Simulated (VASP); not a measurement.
```xyz
2
Lattice="0.0000 2.5138 2.5138 2.4889 0.0249 2.4889 2.4889 2.4889 0.0249" Properties=species:S:1:pos:R:3 pbc="T T T"
Eu     0.0000     0.0000     0.0000
O      2.4889     2.5138     2.5138
```

Method: PBE GGA, VASP's PBE PAW potentials (set 64) (plane waves; VASP). Settings: 600 eV cut-off, 8×8×8 Γ-centred mesh, Gaussian smearing of 0.050 eV, potentials Eu_2 O.

The 4f electrons are frozen in the core of the lanthanide potential, so 4f levels, which can set the real gap, and their magnetism are missing.

Problem. Predict the energy per atom (σ→0).

Solution. 
```
Item                           Result
---------------------  --------------
energy per atom (σ→0)  -6.611 eV/atom
```

Only differences to runs with the same potentials and settings are physical.

The compound is EuO in the rock salt structure. This cell was strained or had an atom moved on purpose.
